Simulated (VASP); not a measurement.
# Au3S2 (R32) in VASP: single point with PBE

Aim: the single point of Au3S2 with PBE.

All numbers are computed with VASP 6.6.1; they aren't measurements. Logs are shortened: lines on timing, memory, paths and dates and some standing lists are left out, and cuts for length are marked.

### 1 The structure

It takes space group R32 (No. 155, trigonal). The conventional cell has a = 6.273 Å, b = 6.273 Å, c = 7.542 Å, α = 90.00°, β = 90.00°, γ = 120.00°. Around Au (site symmetry 2) lie 4 S at 2.46 to 2.51 Å and 4 Au at 2.67 to 2.72 Å. Around S (site symmetry 3) lie 6 Au at 2.46 to 2.51 Å.

The cell was built by a generator and needn't be a form met in nature.

### 2 Single point, PBE

File INCAR:

```
PREC = Accurate
ENCUT = 520
EDIFF = 1E-6
ISMEAR = 0
SIGMA = 0.1633
LREAL = F
LASPH = T
NELM = 60
ALGO = Fast
ISIF = 2
LWAVE = F
LCHARG = F
GGA = PE
NBANDS = 30
```

File KPOINTS:

```
regular mesh
0
Gamma
  8 8 8
```

File POSCAR:

```
Au3S2
1.0
    3.1363470000      1.8107680000      2.5139990000
   -3.1363470000      1.8107680000      2.5139990000
    0.0000000000     -3.6215360000      2.5139990000
Au S
3 2
Direct
    0.2500000000      0.7500000000      0.0000000000
    0.0000000000      0.2500000000      0.7500000000
    0.7500000000      0.0000000000      0.2500000000
    0.2600000000      0.2600000000      0.2600000000
    0.7400000000      0.7400000000      0.7400000000
```

Potentials or basis: VASP PAW PBE potentials, release 64 (Au, S).

Command:

```console
> cat potpaw_PBE.64/Au/POTCAR potpaw_PBE.64/S/POTCAR > POTCAR
> mpirun -np 1 vasp_std > vasp.out
```

OUTCAR:

```text
PREC = Accurate
   ENCUT = 520
   EDIFF = 1E-6
   ISMEAR = 0
   LREAL = F
   LASPH = T
   NELM = 60
   ISIF = 2
   GGA = PE

 ion  position               nearest neighbor table
   1  0.250  0.750  0.000-   4 2.46   5 2.46   4 2.51   5 2.51   2 2.67   3 2.67   3 2.72   2 2.72

   2  0.000  0.250  0.750-   4 2.46   5 2.46   4 2.51   5 2.51   3 2.67   1 2.67   3 2.72   1 2.72

   3  0.750  0.000  0.250-   5 2.46   4 2.46   4 2.51   5 2.51   2 2.67   1 2.67   2 2.72   1 2.72

   4  0.260  0.260  0.260-   2 2.46   1 2.46   3 2.46   2 2.51   3 2.51   1 2.51
   5  0.740  0.740  0.740-   3 2.46   1 2.46   2 2.46   3 2.51   2 2.51   1 2.51

  LATTYP: Found a trigonal (rhomboedric) cell.
 ALAT       =     4.4085954647
 COS(alpha) =    -0.0122233916

  Lattice vectors:

 A1 = (   3.1363470000,   1.8107680000,   2.5139990000)
 A2 = (  -3.1363470000,   1.8107680000,   2.5139990000)
 A3 = (   0.0000000000,  -3.6215360000,   2.5139990000)

Analysis of symmetry for initial positions (statically):
=====================================================================
 Subroutine PRICEL returns:
 Original cell was already a primitive cell.

 Routine SETGRP: Setting up the symmetry group for a
 trigonal (rhombohedral) supercell.

 Subroutine GETGRP returns: Found  6 space group operations
 (whereof  6 operations were pure point group operations)
 out of a pool of 12 trial point group operations.

The static configuration has the point symmetry D_3 .

Analysis of symmetry for dynamics (positions and initial velocities):
=====================================================================
 Subroutine PRICEL returns:
 Original cell was already a primitive cell.

 Routine SETGRP: Setting up the symmetry group for a
 trigonal (rhombohedral) supercell.

 Subroutine GETGRP returns: Found  6 space group operations
 (whereof  6 operations were pure point group operations)
 out of a pool of 12 trial point group operations.

The dynamic configuration has the point symmetry D_3 .

 Subroutine INISYM returns: Found  6 space group operations
 (whereof  6 operations are pure point group operations),
 and found     1 'primitive' translations

----------------------------------------------------------------------------------------

                                     Primitive cell

  volume of cell :      85.6650

  direct lattice vectors                    reciprocal lattice vectors
     3.136347000  1.810768000  2.513999000     0.159421135  0.092041977  0.132590877
    -3.136347000  1.810768000  2.513999000    -0.159421135  0.092041977  0.132590877
     0.000000000 -3.621536000  2.513999000     0.000000000 -0.184083954  0.132590877

  length of vectors
     4.408598896  4.408598896  4.408595465     0.226863758  0.226863758  0.226863930

  position of ions in fractional coordinates (direct lattice)
     0.250000000  0.750000000  1.000000000
     1.000000000  0.250000000  0.750000000
     0.750000000  0.000000000  0.250000000
     0.260000000  0.260000000  0.260000000
     0.740000000  0.740000000  0.740000000

  ion indices of the primitive-cell ions
   primitive index   ion index
                 1           1
                 2           2
                 3           3
                 4           4
                 5           5

----------------------------------------------------------------------------------------

 KPOINTS: regular mesh

Automatic generation of k-mesh.
 Grid dimensions read from file:
 generate k-points for:    8    8    8

 Generating k-lattice:

  Cartesian coordinates                     Fractional coordinates (reciprocal lattice)
     0.019927642  0.011505247  0.016573860     0.125000000  0.000000000 -0.000000000
    -0.019927642  0.011505247  0.016573860     0.000000000  0.125000000 -0.000000000
     0.000000000 -0.023010494  0.016573860    -0.000000000 -0.000000000  0.125000000

  Length of vectors
     0.028357970  0.028357970  0.028357991

  Shift w.r.t. Gamma in fractional coordinates (k-lattice)
     0.000000000  0.000000000  0.000000000

 Subroutine IBZKPT returns following result:
 ===========================================

 Found     65 irreducible k-points:

 Following reciprocal coordinates:
            Coordinates               Weight
  0.000000  0.000000  0.000000      1.000000
  0.125000  0.000000 -0.000000      6.000000
  0.250000  0.000000 -0.000000      6.000000
  0.375000 -0.000000 -0.000000      6.000000
  0.500000  0.000000 -0.000000      3.000000
  0.125000  0.125000 -0.000000      6.000000
[... 16 lines left out ...]
  0.250000  0.125000  0.125000      6.000000
  0.375000  0.125000  0.125000      6.000000
 [... further k-points ...]
   k-points           NKPTS =     65   k-points in BZ     NKDIM =     65   number of bands    NBANDS=     30
   number of dos      NEDOS =    301   number of ions     NIONS =      5
   total plane-waves  NPLWV =  46656
   dimension x,y,z NGX =    36 NGY =   36 NGZ =   36
   dimension x,y,z NGXF=    72 NGYF=   72 NGZF=   72
   ions per type =               3   2
   NGX,Y,Z   is equivalent  to a cutoff of  13.58, 13.58, 13.58 a.u.
   NGXF,Y,Z  is equivalent  to a cutoff of  27.15, 27.15, 27.15 a.u.
 SYSTEM =  unknown system
   PREC   = accura    normal or accurate (medium, high low for compatibility)
   ISTART =      0    job   : 0-new  1-cont  2-samecut
   ICHARG =      2    charge: 1-file 2-atom 10-const
   ISPIN  =      1    spin polarized calculation?
   LNONCOLLINEAR =      F non collinear calculations
   LSORBIT =      F    spin-orbit coupling
   LASPH  =      T    aspherical Exc in radial PAW
   ENCUT  =  520.0 eV  38.22 Ry    6.18 a.u.   8.20  8.20  8.20*2*pi/ulx,y,z
   NELM   =     60;   NELMIN=  2; NELMDL= -5     # of ELM steps
   EDIFF  = 0.1E-05   stopping-criterion for ELM
   LREAL  =      F    real-space projection
   EDIFFG = 0.1E-04   stopping-criterion for IOM
   NSW    =      0    number of steps for IOM
   IBRION =     -1    ionic relax: 0-MD 1-quasi-New 2-CG
   NFREE  =      0    steps in history (QN), initial steepest desc. (CG)
   ISIF   =      2    stress and relaxation
   ISYM   =      2    0-nonsym 1-usesym 2-fastsym
   POTIM  = 0.5000    time-step for ionic-motion
   TEBEG  =    0.0;   TEEND  =   0.0 temperature during run
   PSTRESS=    0.0 pullay stress
   NELECT =      45.0000    total number of electrons
   NUPDOWN=      -1.0000    fix difference up-down
   EMIN   =  10.00;   EMAX   =-10.00  energy-range for DOS
   EFERMI =   0.00;   METHOD = LEGACY
   ISMEAR =     0;   SIGMA  =   0.16  broadening in eV -4-tet -1-fermi 0-gaus
   EFERMI_NEDOS =   21; number of points for ismear=-14 and -15
   IALGO  =     68    algorithm
   IMIX   =      4    mixing-type and parameters
     AMIX     =   0.40;   BMIX     =  1.00
     AMIX_MAG =   1.60;   BMIX_MAG =  1.00
  volume/ion in A,a.u.               =      17.13       115.62
  Fermi-wavevector in a.u.,A,eV,Ry     =   1.320924  2.496185 23.740001  1.744841
  Thomas-Fermi vector in A             =   2.450715
   LORBIT       =      0    0 simple, 1 ext, 2 COOP (PROOUT), +10 PAW based schemes
   GGA     = PE    functional components
   LHFCALC =     F    Hartree Fock is set to
   AEXX    =    0.0000 exact exchange contribution
   IVDW    =     0    specifies the selected vdW correction
   LEPSILON=     F    determine dielectric tensor
   LRPA    =     F    only Hartree local field effects (RPA)
 non-spin polarized calculation
 RMM-DIIS sequential band-by-band and
 Gauss-broadening in eV      SIGMA  =   0.16
  energy-cutoff  :      520.00
  volume of cell :       85.66
 maximum number of plane-waves:      2326
 NGX is ok and might be reduce to    36
   NGX = 17   NGY = 17   NGZ = 17

 number of electron      44.9999989 magnetization

 Free energy of the ion-electron system (eV)
  ---------------------------------------------------
  ext. energy  EPLUGINS =         0.00000000
  ---------------------------------------------------
  free energy    TOTEN  =       -15.01386894 eV

  energy without entropy =      -14.95164521  energy(sigma->0) =      -14.98275707

 E-fermi :   8.8313     XC(G=0): -11.5947

 val. band max:        8.8286102605   @ k =   0.3750   0.1250   0.1250
 cond. band min:       8.8382948175   @ k =   0.2500   0.1250   0.1250
 fundamental gap:      0.0096845570
 Fermi energy:         8.8313131028

 k-point     1 :       0.0000    0.0000    0.0000
  band No.  band energies     occupation
      1      -6.8524      2.00000
      2      -5.5997      2.00000
      3       1.3876      2.00000
      4       1.3876      2.00000
      5       1.4323      2.00000
      6       1.5232      2.00000
[... 22 lines left out ...]
     29      16.2386      0.00000
     30      16.5731      0.00000

 k-point     2 :       0.1250    0.0000   -0.0000
  band No.  band energies     occupation
      1      -6.7795      2.00000
      2      -5.6132      2.00000
      3       1.1125      2.00000
      4       1.4113      2.00000
      5       1.4177      2.00000
      6       1.5368      2.00000
[... 22 lines left out ...]
     29      16.0894      0.00000
     30      16.4511      0.00000

 k-point     3 :       0.2500    0.0000   -0.0000
  band No.  band energies     occupation
      1      -6.5798      2.00000
      2      -5.6645      2.00000
      3       0.7777      2.00000
      4       1.2269      2.00000
      5       1.3369      2.00000
      6       1.4552      2.00000
[... 22 lines left out ...]
     29      15.8858      0.00000
     30      16.6723      0.00000

 k-point     4 :       0.3750   -0.0000   -0.0000
  band No.  band energies     occupation
      1      -6.3114      2.00000
      2      -5.7764      2.00000
      3       0.5086      2.00000
      4       0.9726      2.00000
      5       1.2386      2.00000
      6       1.2975      2.00000
[... 616 lines left out ...]
     29      16.2242      0.00000
     30      16.2845      0.00000

 k-point    23 :       0.2500    0.1250    0.1250
  band No.  band energies     occupation
      1      -6.4368      2.00000
      2      -5.6757      2.00000
      3       0.5288      2.00000
      4       1.0225      2.00000
      5       1.3183      2.00000
      6       1.7473      2.00000
[... 22 lines left out ...]
     29      15.3428      0.00000
     30      16.7117      0.00000

 k-point    24 :       0.3750    0.1250    0.1250
  band No.  band energies     occupation
      1      -6.1862      2.00000
      2      -5.7620      2.00000
      3       0.3624      2.00000
      4       0.6835      2.00000
      5       1.2432      2.00000
      6       1.6502      2.00000
[... 22 lines left out ...]
     29      14.8383      0.00000
     30      16.5086      0.00000

 [... further k-points ...]

------------------------ aborting loop because EDIFF is reached ----------------------------------------

  FORCE on cell =-STRESS in cart. coord.  units (eV):
  Direction    XX          YY          ZZ          XY          YZ          ZX
  --------------------------------------------------------------------------------------
  -------------------------------------------------------------------------------------
  Total       14.0488959     14.0488527     17.1970043      0.0000000      0.0000000      0.0000000
  in kB      262.7541046    262.7532965    321.6326381      0.0000000      0.0000000      0.0000000
  external PRESSURE =     282.3800131 kB  Pullay stress =       0.0000000 kB

 VOLUME and BASIS-vectors are now :
 -----------------------------------------------------------------------------
  energy-cutoff  :      520.00
  volume of cell :       85.66
      direct lattice vectors                 reciprocal lattice vectors
     3.136347000  1.810768000  2.513999000     0.159421135  0.092041977  0.132590877
    -3.136347000  1.810768000  2.513999000    -0.159421135  0.092041977  0.132590877
     0.000000000 -3.621536000  2.513999000     0.000000000 -0.184083954  0.132590877

 POSITION                                       TOTAL-FORCE (eV/Angst)
 -----------------------------------------------------------------------------------
     -1.56817      1.81077      2.51400         1.065888      0.000000     -0.000000
     -0.78409     -2.26346      2.51400        -0.532944      0.923084     -0.000000
      2.35226      0.45269      2.51400        -0.532944     -0.923084     -0.000000
      0.00000      0.00000      1.96092         0.000000     -0.000000      1.718334
      0.00000      0.00000      5.58108         0.000000      0.000000     -1.718334
 -----------------------------------------------------------------------------------
    total drift:                               -0.000091     -0.000000      0.000000

  FREE ENERGIE OF THE ION-ELECTRON SYSTEM (eV)
  ---------------------------------------------------
  free  energy   TOTEN  =       -15.0138689416 eV

  energy  without entropy=      -14.9516452057  energy(sigma->0) =      -14.98275707
```

It took 1.8 min on 1 thread of AMD EPYC 9R45 (Zen 5), shared host; peak memory 0.26 GiB.

Results:

```yaml
Free_energy: -15.0139 eV
Pressure: 28.2 GPa
Largest_force: 1.718 eV/Å
Band_gap_on_the_k_mesh: none (metal or under the smearing width)
```

Forces in eV/Å, atoms in the order of the input:
```
Au   1.066  0.000  0.000
Au  -0.533  0.923  0.000
Au  -0.533 -0.923  0.000
S    0.000  0.000  1.718
S    0.000  0.000 -1.718
```

Caveat: the pressure on the cell as given is tens of GPa; forces of over 1 eV/Å show positions far from the minimum, so gaps and moduli don't describe the material at rest. Spin-orbit coupling is left out, which matters for the levels of Au.
